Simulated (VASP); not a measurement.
# TaO2 (P-3m1) in VASP: notebook, part 3 of 3

VASP 6.6.1.

### Step 6. Single point, r2SCAN, collinear spin, ferromagnetic start

This run uses another cell than the first one, of 13.14 Å³/atom.

POSCAR reads:

```
TaO2
1.0
    3.0581142731      0.0000000000      0.0000000000
   -1.5290571365      2.6484046482      0.0000000000
    0.0000000000      0.0000000000      4.8659074844
Ta O
1 2
Direct
    0.0000000000      0.0000000000      0.0000000000
    0.3333333333      0.6666666667      0.2215345398
    0.6666666667      0.3333333333      0.7784654602
```

INCAR.step1 reads:

```
SYSTEM = TaO2
PREC = Accurate
ENCUT = 520
ISMEAR = 0
SIGMA = 0.1
LREAL = .False.
LASPH = .True.
NELM = 150
ISPIN = 2
MAGMOM = 0.62 0.39 0.39
NUPDOWN = 2.0
LMAXMIX = 4
NBANDS = 22
GGA = PE
ALGO = Normal
EDIFF = 1E-4
LWAVE = .True.
LCHARG = .False.
```

INCAR.step2 reads:

```
SYSTEM = TaO2
PREC = Accurate
ENCUT = 520
EDIFF = 1E-6
ISMEAR = 0
SIGMA = 0.1
LREAL = .False.
LASPH = .True.
NELM = 150
ALGO = Normal
ISIF = 2
LWAVE = .False.
LCHARG = .True.
ISPIN = 2
MAGMOM = 0.62 0.39 0.39
LORBIT = 11
NUPDOWN = 2.0
LMAXMIX = 4
METAGGA = R2SCAN
LMIXTAU = .True.
LELF = .True.
LVHAR = .True.
NBANDS = 22
ISTART = 1
```

KPOINTS reads:

```
regular mesh
0
Gamma
  18 18 10
  0 0 0
```

Potentials or basis: VASP PAW PBE potentials, release 64 (Ta_pv, O).

Started as:

```bash
$ cat potpaw_PBE.64/Ta_pv/POTCAR potpaw_PBE.64/O/POTCAR > POTCAR
$ cp INCAR.step1 INCAR
$ mpirun -np 1 vasp_std > vasp.out
$ cp INCAR.step2 INCAR
$ mpirun -np 1 vasp_std > vasp.out
```

OUTCAR:

```text
SYSTEM = TaO2
   PREC = Accurate
   ENCUT = 520
   EDIFF = 1E-6
   ISMEAR = 0
   LREAL = .False.
   LASPH = .True.
   NELM = 150
   ISIF = 2
   ISPIN = 2
   LORBIT = 11
   NUPDOWN = 2.0
   METAGGA = R2SCAN
   ISTART = 1

 ion  position               nearest neighbor table
   1  0.000  0.000  0.000-   2 2.07   3 2.07   2 2.07   3 2.07   3 2.07   2 2.07
   2  0.333  0.667  0.222-   1 2.07   1 2.07   1 2.07
   3  0.667  0.333  0.778-   1 2.07   1 2.07   1 2.07

  LATTYP: Found a hexagonal cell.
 ALAT       =     3.0581142731
 C/A-ratio  =     1.5911463895

[... 1424 lines left out ...]
  energy-cutoff  :      520.00
  volume of cell :       39.41
      direct lattice vectors                 reciprocal lattice vectors
     3.058114273  0.000000000  0.000000000     0.326998899  0.188792902  0.000000000
    -1.529057137  2.648404648  0.000000000     0.000000000  0.377585805  0.000000000
     0.000000000  0.000000000  4.865907484     0.000000000  0.000000000  0.205511511

 POSITION                                       TOTAL-FORCE (eV/Angst)
 -----------------------------------------------------------------------------------
      0.00000      0.00000      0.00000         0.000000      0.000000      0.000000
     -0.00000      1.76560      1.07797        -0.000000      0.000000      0.956131
      1.52906      0.88280      3.78794         0.000000     -0.000000     -0.956131
 -----------------------------------------------------------------------------------
    total drift:                                0.000000     -0.000000      0.000000

  FREE ENERGIE OF THE ION-ELECTRON SYSTEM (eV)
  ---------------------------------------------------
  free  energy   TOTEN  =       -65.4111921133 eV

  energy  without entropy=      -65.4014532227  energy(sigma->0) =      -65.40632267

 total charge

# of ion       s       p       d       tot
------------------------------------------
    1        0.298   6.250   2.417   8.965
    2        1.580   3.459   0.000   5.039
    3        1.580   3.459   0.000   5.039
--------------------------------------------------
tot          3.459  13.168   2.417  19.044

 magnetization (x)

# of ion       s       p       d       tot
------------------------------------------
    1        0.010   0.005   0.985   1.001
    2        0.007   0.305   0.000   0.312
    3        0.007   0.305   0.000   0.312
--------------------------------------------------
tot          0.025   0.615   0.985   1.625
```

It took 47 min on 1 thread of Oxide Virtual Turin-like, shared host; peak memory 0.47 GiB.

Results:

| Quantity | Value |
| --- | --- |
| Free energy | -65.4112 eV |
| Pressure | 12.8 GPa |
| Largest force | 0.956 eV/Å |
| Net moment | 2.00 μB per cell |
| Site moments | Ta +1.00; O +0.31 μB |
| Valence electrons inside the program's atomic spheres | Ta 8.96; O 5.04 |

Forces on the atoms (eV/Å):
```
Ta   0.000  0.000  0.000
O    0.000  0.000  0.956
O    0.000  0.000 -0.956
```

Caveat: the cell stands under pressure; the PAW data sets were made with another functional, which shifts forces and pressure a little; spin-orbit coupling is left out, which moves the levels of the heavy elements; the total moment is fixed, so each spin has its own Fermi level.

### Step 7. The runs side by side

| potentials or basis | spin | fixed moment (μB) | cell | k mesh | cutoff (eV) | gap on the mesh (eV) | pressure (GPa) | moment (μB) | largest force (eV/Å) |
| --- | --- | --- | --- | --- | --- | --- | --- | --- | --- |
| VASP PAW PBE potentials, release 64 (Ta_sv_GW, O) | collinear | - | a = 3.055, b = 3.055, c = 4.824 Å, angles 90.0, 90.0, 120.0°, 3 atoms, atomic positions A | 6 × 6 × 4 | 660 | none | 0.0 | 0.60 | - |
| VASP PAW PBE potentials, release 64 (Ta_sv_GW, O) | collinear | - | a = 2.889, b = 2.889, c = 4.590 Å, angles 90.0, 90.0, 120.0°, 3 atoms, atomic positions B | 6 × 6 × 4 | 660 | none | 27.3 | 0.50 | 0.65 |
| VASP PAW PBE potentials, release 64 (Ta_pv, O) | collinear | 0.5 | a = 3.058, b = 3.058, c = 4.866 Å, angles 90.0, 90.0, 120.0°, 3 atoms, atomic positions A | 18 × 18 × 10 | 520 | - | 1.1 | 0.50 | 0.16 |
| VASP PAW PBE potentials, release 64 (Ta_pv, O) | collinear | 1.0 | a = 3.058, b = 3.058, c = 4.866 Å, angles 90.0, 90.0, 120.0°, 3 atoms, atomic positions A | 18 × 18 × 10 | 520 | - | 2.2 | 1.00 | 0.15 |
| VASP PAW PBE potentials, release 64 (Ta_pv, O) | collinear, ferromagnetic start | 2.0 | a = 3.058, b = 3.058, c = 4.866 Å, angles 90.0, 90.0, 120.0°, 3 atoms, atomic positions A | 18 × 18 × 10 | 520 | - | 12.8 | 2.00 | 0.96 |

Alike in all rows: task single point; level r2SCAN; smearing gaussian 0.1 eV.

Caveats: some runs use coarse meshes; the PAW data sets were made with another functional, which shifts forces and pressure a little; spin-orbit coupling is left out, which moves the levels of the heavy elements; the total moment is fixed, so each spin has its own Fermi level (at least some runs); the cell stands under pressure (at least some runs).

Total energies depend on the potentials used, so only differences within one code and one set of settings carry meaning.
